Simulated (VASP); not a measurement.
Elastic constants (GPa) of a crystal from PBEsol GGA, VASP's PBE PAW potentials (set 64) in VASP:

|  | xx | yy | zz | yz | xz | xy |
|---|---|---|---|---|---|---|
| xx | 214.1 | 66.0 | 139.8 | 0.0 | 0.0 | 0.0 |
| yy | 66.0 | 214.1 | 139.8 | 0.0 | 0.0 | 0.0 |
| zz | 139.8 | 139.8 | 327.0 | 0.0 | 0.0 | 0.0 |
| yz | 0.0 | 0.0 | 0.0 | 28.5 | 0.0 | 0.0 |
| xz | 0.0 | 0.0 | 0.0 | 0.0 | 28.5 | 0.0 |
| xy | 0.0 | 0.0 | 0.0 | 0.0 | 0.0 | 11.9 |

Problem. Work out the Voigt, Reuss and Hill moduli, Young's modulus and Poisson's ratio.

Solution. All eigenvalues are positive (smallest 11.9 GPa), so the crystal is elastically stable. K_V = (C11+C22+C33+2(C12+C13+C23))/9 = (755.2 + 2×345.6)/9 = 160.7 GPa; G_V = (755.2 − 345.6 + 3×68.9)/15 = 41.1 GPa. From the compliances, K_R = 140.0 GPa and G_R = 26.9 GPa. Hill: K = 150.4 GPa, G = 34.0 GPa, E = 9KG/(3K+G) = 94.8 GPa, ν = (3K−2G)/(2(3K+G)) = 0.395. K/G = 4.43, above Pugh's 1.75; universal anisotropy A^U = 2.79.

Problem. With a density of 10.30 g/cm³, what are the mean sound speeds?

Solution. v_l = √((K+4G/3)/ρ) = 4.36 km/s and v_t = √(G/ρ) = 1.82 km/s. The crystal is PtS (space group P4_2/mmc), tetragonal.

The structure comes from a computed database's PtS entry (P4_2/mmc). It was relaxed first.
